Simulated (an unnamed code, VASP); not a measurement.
## Hf16Pt21O26 (o-HfO2(111) on Pt(111), periodic, layer 11.0 A thick, 6 interface O taken out) in two plane-wave programs

Aim: how closely do two programs agree when they are given the same cell, functional and k mesh? The structure shown is the start of the unnamed-code relaxation below; VASP solves that cell, so the two are compared at the walk's first step.

Main program and level: unnamed code; plane waves, with VASP 6.6.1 beside it; PBE.

## Step 1: The starting structure

The cell holds 63 atoms: 21 Pt, 26 O and 16 Hf. Its edges and angles: a = 7.427 Å, b = 7.427 Å, c = 18.989 Å, α = 90.0°, β = 90.0°, γ = 60.0°. It derives from Pt. O-HfO2(111) slab, 4 repeats (11.0 A between outer planes), strained in the plane by up to 3.7 % to a cell of 48 A^2 of Pt(111) (3 repeats); periodic, two interfaces; starting gap 1.9 A. Of 4 lateral registries the lowest after a short relaxation was kept. Relaxed with the MACE-MP-0b2 potential, the cell's length along the normal too. Then 6 of the 8 O of o-HfO2 next to Pt, drawn at random, were taken out, and the atoms relaxed again. Lattice constants are starting values near those of PBE. The structure's axis is c.

## Step 2: unnamed code: relaxation, PBE

The unnamed code runs on its default PAW (the set named soft_2) files.

The two programs are compared at the cell with which this relaxation starts, whose forces are those of its first step.

input.yaml

```yaml
crystal:
  lattice:
    - [7.42719, 0.0, 0.0]
    - [3.71359, 6.43214, 0.0]
    - [0.0, 0.0, 18.98928]
  atoms:
    - { symbol: Pt, position: [0.70569, 0.43139, 0.96665] }
    - { symbol: Pt, position: [0.95398, 0.36815, 0.1074] }
    - { symbol: Pt, position: [0.77797, 0.58624, 0.24289] }
    - { symbol: Pt, position: [0.41957, 0.28627, 0.97211] }
    - { symbol: Pt, position: [0.66473, 0.23538, 0.11745] }
    - { symbol: Pt, position: [0.49403, 0.45293, 0.25079] }
    - { symbol: Pt, position: [0.13651, 0.13151, 0.98088] }
    - { symbol: Pt, position: [0.38012, 0.08757, 0.1165] }
    - { symbol: Pt, position: [0.19546, 0.31256, 0.24646] }
    - { symbol: Pt, position: [0.83913, 0.00836, 0.99071] }
    - { symbol: Pt, position: [0.09287, 0.9463, 0.11861] }
    - { symbol: Pt, position: [0.92857, 0.16288, 0.25889] }
    - { symbol: Pt, position: [0.56212, 0.85779, 0.9891] }
    - { symbol: Pt, position: [0.81626, 0.79329, 0.11294] }
    - { symbol: Pt, position: [0.63386, 0.02653, 0.23646] }
    - { symbol: Pt, position: [0.28384, 0.69907, 0.99604] }
    - { symbol: Pt, position: [0.53027, 0.6552, 0.11778] }
    - { symbol: Pt, position: [0.34856, 0.87292, 0.25088] }
    - { symbol: Pt, position: [0.99144, 0.57067, 0.9621] }
    - { symbol: Pt, position: [0.23714, 0.50624, 0.11333] }
    - { symbol: Pt, position: [0.07261, 0.73423, 0.24419] }
    - { symbol: O, position: [0.63271, 0.99812, 0.35136] }
    - { symbol: Hf, position: [0.6284, 0.26435, 0.37505] }
    - { symbol: Hf, position: [0.60916, 0.75458, 0.376] }
    - { symbol: Hf, position: [0.10192, 0.82072, 0.38533] }
    - { symbol: O, position: [0.95704, 0.64022, 0.39869] }
    - { symbol: Hf, position: [0.08164, 0.32721, 0.38495] }
    - { symbol: O, position: [0.2724, 0.98672, 0.41389] }
    - { symbol: O, position: [0.7612, 0.44042, 0.41762] }
    - { symbol: O, position: [0.35444, 0.33482, 0.42239] }
    - { symbol: O, position: [0.8605, 0.03447, 0.44422] }
    - { symbol: O, position: [0.2587, 0.70178, 0.48106] }
    - { symbol: O, position: [0.61777, 0.79092, 0.48748] }
    - { symbol: O, position: [0.08572, 0.30813, 0.50405] }
    - { symbol: Hf, position: [0.30313, 0.95023, 0.52784] }
    - { symbol: Hf, position: [0.28045, 0.43939, 0.53158] }
    - { symbol: Hf, position: [0.76766, 0.50036, 0.54218] }
    - { symbol: O, position: [0.61379, 0.33112, 0.53837] }
    - { symbol: Hf, position: [0.76562, 0.99727, 0.54735] }
    - { symbol: O, position: [0.94087, 0.67938, 0.57274] }
    - { symbol: O, position: [0.44449, 0.11345, 0.57241] }
    - { symbol: O, position: [0.02751, 0.01801, 0.58353] }
    - { symbol: O, position: [0.49093, 0.70918, 0.60311] }
    - { symbol: O, position: [0.89114, 0.40224, 0.64459] }
    - { symbol: O, position: [0.28389, 0.46189, 0.64173] }
    - { symbol: O, position: [0.74932, 0.01022, 0.66573] }
    - { symbol: Hf, position: [0.96544, 0.64696, 0.68582] }
    - { symbol: Hf, position: [0.97891, 0.1144, 0.68713] }
    - { symbol: Hf, position: [0.43615, 0.19658, 0.6965] }
    - { symbol: O, position: [0.28641, 0.02768, 0.69682] }
    - { symbol: Hf, position: [0.44411, 0.67921, 0.70848] }
    - { symbol: O, position: [0.57884, 0.3634, 0.74867] }
    - { symbol: O, position: [0.12551, 0.79689, 0.71947] }
    - { symbol: O, position: [0.70007, 0.70491, 0.74537] }
    - { symbol: O, position: [0.13629, 0.42655, 0.76195] }
    - { symbol: O, position: [0.46718, 0.10787, 0.81314] }
    - { symbol: O, position: [0.98545, 0.15609, 0.81262] }
    - { symbol: O, position: [0.39502, 0.7604, 0.8226] }
    - { symbol: Hf, position: [0.67273, 0.22133, 0.84993] }
    - { symbol: Hf, position: [0.65329, 0.78334, 0.85333] }
    - { symbol: Hf, position: [0.12035, 0.86418, 0.8753] }
    - { symbol: Hf, position: [0.16526, 0.28725, 0.85564] }
    - { symbol: O, position: [0.84961, 0.90649, 0.82718] }
kpoints:
  mp_grid: { grid: [3, 3, 1] }
hamiltonian:
  xc: pbe
scf:
  occupations: { method: fermi_dirac, width: 0.1 }
output:
  forces: true
relax:
  f_tol: 0.04
  max_steps: 150
  cell: { fix: [a, b, alpha, beta, gamma] }
```

Started as:

```sh
$ dft run input.yaml --threads 5 --pin off --max-ram 76800MiB --backend cuda --events-out ev --progress --plain --runs-dir out
```

Numbers of over 12 decimals in the logs are rounded to 6 here.

The log of the run:

```text
Engine: dft, x86_64-unknown-linux-gnu
Pseudopotentials: kind: paw
Pseudopotential: Pt, paw, valence charge 18, recommended cutoff 420 eV (normal), Pt.paw
Pseudopotential: O, paw, valence charge 6, recommended cutoff 420 eV (normal), O.paw
Pseudopotential: Hf, paw, valence charge 26, recommended cutoff 420 eV (normal), Hf.paw
Functional definition: PBE
  parameter kappa = 0.804
  parameter beta = 0.066725
  exchange = pbe_x(kappa = kappa, mu = beta*pi^2/3)
  correlation = pbe_c(beta = beta)
device memory: the entry about to start is reckoned to put 20.3 GiB on a device that reports 49.7 GiB free
GPU FFT provider: cuFFT
GPU libraries: cuBLAS 13.8.2, cuFFT 12.4.0, cuSOLVER 12.3.4
Crystal: 63 atoms, lattice volume = 907.170 Å³
Basis set: ecut = 420 eV, 17811 PW (Γ), exchange–correlation on 100×100×256 points (8 copies of the dense FFT grid, shifted against one another)
Bands: 570, of which v1, the nominal top of the filled ones, is band 475 counted from 1 (474 counted from 0)
Symmetry: 1 space group operations
Space group: P1 (ITA 1), of the structure as read, at distance tolerance 9.7e-5 Å
k-points: 5 of 9 (time reversal used)
Non-local potential: Pt, projectors of the file, l = 0: 3, l = 1: 2, l = 2: 2, l = 3: 1
Non-local potential: O, projectors of the file, l = 0: 2, l = 1: 2, l = 2: 1
Non-local potential: Hf, projectors of the file, l = 0: 3, l = 1: 2, l = 2: 2, l = 3: 3
PAW form: soft (Blöchl's): semilocal exchange-correlation on the pseudo side does not see the compensation charge
PAW one-centre angular grid: Pt, 590 points (default); XC on 64 Gauss nodes
PAW one-centre angular grid: O, 110 points (default); XC on 64 Gauss nodes
PAW one-centre angular grid: Hf, 590 points (default); XC on 64 Gauss nodes
Initial density: superposition of atomic densities (neutral atoms: chi_scale 0, normalization atom), corrected by the library's trained network
Initial wavefunctions: pseudopotential atomic-orbital guess
GPU buffer pool allocated for 320000 grid points (all kernels)
GPU transforms: local potential and band sums: pruned to the plane-wave sphere, on 50×50×125
Functional: x = pbe(κ = 0.804, μ = 0.219515), c = pbe(β = 0.066725)
SCF iter   1: F=—  HF=-529350.054362 eV  |F-HF|=—  |Δ(HF+E_count)|=         —  Δρ=1.06e-2  dr2=1.14e1  ethr=1.77e-3  ⟨swp⟩=5.0  Hψ=8899  notcnv=0  defer=158
preconditioner: auto → LDOS  [metal: Δε(μ)=0.007 eV  Ē_g=14.691 eV  σ=0.100 eV  W_gap=0.02  n_scr=310 (ndim 8)  ℏωp=33.8 eV  f_vac=0.029  D(μ)=23.53/eV (n_scr^D=162)  β→1.0]
SCF iter   2: F=—  HF=-529349.967904 eV  |F-HF|=—  |Δ(HF+E_count)|=   8.65e-2  Δρ=1.18e-2  dr2=3.70e0  ethr=1.20e-3  ⟨swp⟩=2.0  Hψ=3556  notcnv=0  defer=175
SCF iter   3: F=—  HF=-529349.561715 eV  |F-HF|=—  |Δ(HF+E_count)|=   4.06e-1  Δρ=3.62e-3  dr2=3.64e-1  ethr=3.89e-4  ⟨swp⟩=2.0  Hψ=3839  notcnv=0  defer=175
SCF iter   4: F=—  HF=-529349.545530 eV  |F-HF|=—  |Δ(HF+E_count)|=   1.62e-2  Δρ=2.63e-3  dr2=1.22e-1  ethr=3.84e-5  ⟨swp⟩=2.0  Hψ=4467  notcnv=0  defer=175
SCF iter   5: F=—  HF=-529349.517680 eV  |F-HF|=—  |Δ(HF+E_count)|=   2.78e-2  Δρ=7.88e-4  dr2=1.53e-2  ethr=1.29e-5  ⟨swp⟩=2.0  Hψ=4470  notcnv=0  defer=175
SCF iter   6: F=—  HF=-529349.522827 eV  |F-HF|=—  |Δ(HF+E_count)|=   5.15e-3  Δρ=4.05e-4  dr2=2.92e-3  ethr=1.62e-6  ⟨swp⟩=2.0  Hψ=3758  notcnv=0  defer=175
SCF iter   7: F=—  HF=-529349.516424 eV  |F-HF|=—  |Δ(HF+E_count)|=   6.40e-3  Δρ=1.71e-4  dr2=3.92e-4  ethr=3.07e-7  ⟨swp⟩=2.0  Hψ=3933  notcnv=0  defer=175
SCF iter   8: F=—  HF=-529349.516480 eV  |F-HF|=—  |Δ(HF+E_count)|=   5.59e-5  Δρ=8.15e-5  dr2=7.89e-5  ethr=4.13e-8  ⟨swp⟩=2.0  Hψ=3946  notcnv=0  defer=175
SCF iter   9: F=—  HF=-529349.521816 eV  |F-HF|=—  |Δ(HF+E_count)|=   5.34e-3  Δρ=3.91e-5  dr2=1.91e-5  ethr=8.30e-9  ⟨swp⟩=2.0  Hψ=4501  notcnv=0  defer=175
SCF iter  10: F=—  HF=-529349.521815 eV  |F-HF|=—  |Δ(HF+E_count)|=   1.79e-6  Δρ=1.61e-5  dr2=3.21e-6  ethr=2.01e-9  ⟨swp⟩=2.0  Hψ=3942  notcnv=0  defer=175
SCF iter  11: F=—  HF=-529349.521814 eV  |F-HF|=—  |Δ(HF+E_count)|=   1.96e-7  Δρ=8.36e-6  dr2=8.00e-7  ethr=3.38e-10  ⟨swp⟩=2.0  Hψ=3295  notcnv=0  defer=175
SCF iter  12: F=—  HF=-529349.521814 eV  |F-HF|=—  |Δ(HF+E_count)|=   4.18e-8  Δρ=3.90e-6  dr2=1.75e-7  ethr=8.42e-11  ⟨swp⟩=2.0  Hψ=4241  notcnv=0  defer=175
SCF iter  13: F=-529349.521814 eV  HF=-529349.521814 eV  |F-HF|=2.74e-8  |Δ(HF+E_count)|=   1.61e-8  Δρ=1.56e-6  dr2=3.28e-8  ethr=1.05e-11  ⟨swp⟩=4.0  Hψ=7193  notcnv=0
SCF 1 converged in 13 iterations: F = -529349.521814 eV  dr2 = 3.28e-8
  greatest PAW one-centre occupation: 1.000 electrons in one spin orbital (limit 2), on the Pt atom at site 6 (counted from 0), in its partial waves of l = 0
[...]
--- Relaxed structure (16 steps of the walk, 13 accepted, 2 SCFs on fresh bases) ---
  F+E_penalty+E_count = -529351.19794226 eV   max|allowed force component| = 2.832e-2 eV/Å   (the final SCF, on the basis selected at the relaxed cell)
  cell:  # Å, volume = 871.4141 Å³
    - [7.42719, 0, 0]
    - [3.71359, 6.43214, 0]
    - [0, 0, 18.240828]
  atoms:
    - { symbol: Pt, position: [0.745694, 0.431274, 0.963827] }
    - { symbol: Pt, position: [0.982132, 0.364174, 0.108096] }
    - { symbol: Pt, position: [0.808185, 0.588250, 0.244951] }
    - { symbol: Pt, position: [0.439938, 0.285979, 0.975921] }
    - { symbol: Pt, position: [0.693413, 0.230542, 0.118849] }
    - { symbol: Pt, position: [0.503859, 0.472164, 0.254979] }
    - { symbol: Pt, position: [0.177053, 0.113992, 0.983112] }
    - { symbol: Pt, position: [0.408115, 0.085481, 0.116432] }
    - { symbol: Pt, position: [0.227729, 0.317936, 0.246812] }
    - { symbol: Pt, position: [0.867618, 0.015667, 0.987003] }
    - { symbol: Pt, position: [0.121814, 0.940584, 0.116265] }
    - { symbol: Pt, position: [0.943502, 0.169402, 0.259333] }
    - { symbol: Pt, position: [0.598408, 0.853407, 0.993311] }
    - { symbol: Pt, position: [0.847572, 0.788436, 0.112346] }
    - { symbol: Pt, position: [0.657462, 0.031768, 0.239855] }
    - { symbol: Pt, position: [0.319124, 0.696282, 0.989344] }
    - { symbol: Pt, position: [0.560483, 0.648316, 0.116411] }
    - { symbol: Pt, position: [0.368323, 0.887540, 0.245143] }
    - { symbol: Pt, position: [1.020620, 0.582200, 0.961888] }
    - { symbol: Pt, position: [0.269035, 0.507022, 0.111591] }
    - { symbol: Pt, position: [0.088603, 0.741259, 0.240146] }
    - { symbol: O, position: [0.719459, 0.952809, 0.354376] }
    - { symbol: Hf, position: [0.630049, 0.262695, 0.377970] }
    - { symbol: Hf, position: [0.591525, 0.772718, 0.372102] }
    - { symbol: Hf, position: [0.075536, 0.823317, 0.383263] }
    - { symbol: O, position: [1.017663, 0.600836, 0.418755] }
    - { symbol: Hf, position: [0.086461, 0.314596, 0.381540] }
    - { symbol: O, position: [0.264551, 0.984508, 0.408370] }
    - { symbol: O, position: [0.736923, 0.463840, 0.416762] }
    - { symbol: O, position: [0.382292, 0.280705, 0.427671] }
    - { symbol: O, position: [0.871316, 0.049035, 0.451702] }
    - { symbol: O, position: [0.273862, 0.696703, 0.479213] }
    - { symbol: O, position: [0.609262, 0.821902, 0.486400] }
    - { symbol: O, position: [0.069653, 0.295400, 0.505104] }
    - { symbol: Hf, position: [0.273025, 0.963358, 0.527705] }
    - { symbol: Hf, position: [0.251657, 0.454211, 0.525645] }
    - { symbol: Hf, position: [0.746964, 0.510788, 0.537429] }
    - { symbol: O, position: [0.601952, 0.332733, 0.540031] }
    - { symbol: Hf, position: [0.734541, 1.004735, 0.545155] }
    - { symbol: O, position: [0.927668, 0.675807, 0.571144] }
    - { symbol: O, position: [0.412785, 0.131914, 0.577437] }
    - { symbol: O, position: [0.017564, -0.00165028, 0.587201] }
    - { symbol: O, position: [0.484436, 0.718483, 0.601120] }
    - { symbol: O, position: [0.879285, 0.399754, 0.643889] }
    - { symbol: O, position: [0.276998, 0.487747, 0.641960] }
    - { symbol: O, position: [0.727065, 0.00394263, 0.665632] }
    - { symbol: Hf, position: [0.934859, 0.656474, 0.686080] }
    - { symbol: Hf, position: [0.941826, 0.125102, 0.691054] }
    - { symbol: Hf, position: [0.401789, 0.201399, 0.694395] }
    - { symbol: O, position: [0.258097, 0.025675, 0.696433] }
    - { symbol: Hf, position: [0.413488, 0.671427, 0.704834] }
    - { symbol: O, position: [0.577489, 0.350387, 0.744326] }
    - { symbol: O, position: [0.097232, 0.798536, 0.731218] }
    - { symbol: O, position: [0.679334, 0.695645, 0.743425] }
    - { symbol: O, position: [0.122545, 0.424839, 0.758647] }
    - { symbol: O, position: [0.430080, 0.117347, 0.816497] }
    - { symbol: O, position: [0.962799, 0.155917, 0.812603] }
    - { symbol: O, position: [0.385395, 0.735255, 0.820530] }
    - { symbol: Hf, position: [0.650241, 0.227220, 0.852381] }
    - { symbol: Hf, position: [0.610574, 0.799087, 0.852911] }
    - { symbol: Hf, position: [0.098536, 0.836968, 0.863115] }
    - { symbol: Hf, position: [0.124573, 0.294261, 0.857033] }
    - { symbol: O, position: [0.805718, 0.916111, 0.826685] }
```

Wall time 43 s (1 × NVIDIA H100 80GB HBM3 with 5 threads of AMD EPYC 7R13 (Zen 3), shared host); peak memory 1.4 GiB.

Reading the cycles: dr2 is the Hartree energy of the density residual (eV), the measure of convergence; HF is the Harris–Foulkes estimate of the energy, which meets the free energy F at convergence.

(Part 1 of 2 ends here.)

[Lines on the potential files, build, host, timing and source positions are cut from VASP's logs without a mark.]

[Logs are printed without paths, hosts, clocks, repeated set-up lines and the standing remarks that a program may print on its own settings, such as how far it seeks lower states.]

[Hosts, paths, dates, database ids (printed as entryN), source tags and the programs' standing remarks are cut or masked in the printed files.]

[VASP runs that did not converge can be left out without a line of their own.]
